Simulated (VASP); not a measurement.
Consider the following.

```xyz
2
Lattice="1.7805 -3.0839 0.0000 1.7805 3.0839 0.0000 0.0000 0.0000 5.4611" Properties=species:S:1:pos:R:3 pbc="T T T"
Ho     1.7805     1.0280     1.3653
Ho     1.7805    -1.0280     4.0958
```

Level of theory: MS2 meta-GGA, VASP's PBE PAW potentials (set 64) (plane waves; VASP 6.6.1). Run with 520 eV cut-off, 13×13×8 Γ-centred mesh, tetrahedra with Blöchl corrections, potentials Ho_3.

The 4f electrons are frozen in the core of the lanthanide potential, so 4f levels and their magnetism are missing. The run is not spin-polarised. It holds only 13 bands, so higher empty states are missing and the density of states falls to zero too early at the upper end of the range, where the real metal has no gap.

Question: Tabulate the total density of states (states/eV per cell) against energy (eV; zero at the valence-band maximum or, without a gap, the Fermi level).

Answer: 
```
E (eV) | DOS (states/eV)
    -9.91 |  0.00
    -9.71 |  0.00
    -9.43 |  0.00
    -9.23 |  0.00
    -9.04 |  0.00
    -8.75 |  0.00
    -8.56 |  0.00
    -8.37 |  0.00
    -8.08 |  0.00
    -7.89 |  0.00
    -7.60 |  0.00
    -7.40 |  0.00
    -7.21 |  0.00
    -6.92 |  0.00
    -6.73 |  0.00
    -6.54 |  0.00
    -6.25 |  0.00
    -6.06 |  0.00
    -5.86 |  0.00
    -5.58 |  0.00
    -5.38 |  0.03
    -5.19 | # 0.10
    -4.90 | # 0.16
    -4.71 | # 0.19
    -4.42 | ## 0.25
    -4.23 | ## 0.28
    -4.03 | ## 0.31
    -3.75 | ### 0.38
    -3.55 | ### 0.42
    -3.36 | #### 0.47
    -3.07 | #### 0.57
    -2.88 | ##### 0.66
    -2.69 | ###### 0.77
    -2.40 | ######## 1.08
    -2.21 | ############# 1.79
    -2.01 | ############ 1.62
    -1.72 | ########### 1.54
    -1.53 | ############ 1.65
    -1.24 | ############### 2.00
    -1.05 | ############### 2.09
    -0.86 | ############### 2.05
    -0.57 | ############## 1.87
    -0.38 | ################## 2.48
    -0.18 | ######################## 3.26
     0.11 | ########################## 3.57
     0.30 | #################### 2.72
     0.49 | ######## 1.09
     0.78 | ########## 1.38
     0.97 | ############ 1.61
     1.17 | ################## 2.49
     1.45 | ############################## 4.06
     1.65 | ############################# 3.86
     1.94 | ##################### 2.86
     2.13 | ########################### 3.70
     2.32 | ########################## 3.52
     2.61 | ############# 1.81
     2.80 | ######## 1.15
     3.00 | #### 0.51
     3.28 |  0.01
     3.48 |  0.00
```
Within 2 eV below the Fermi level the largest weight inside VASP's projection spheres is Ho d, then Ho p.

The crystal is elemental Ho in the hcp structure. It was relaxed first.
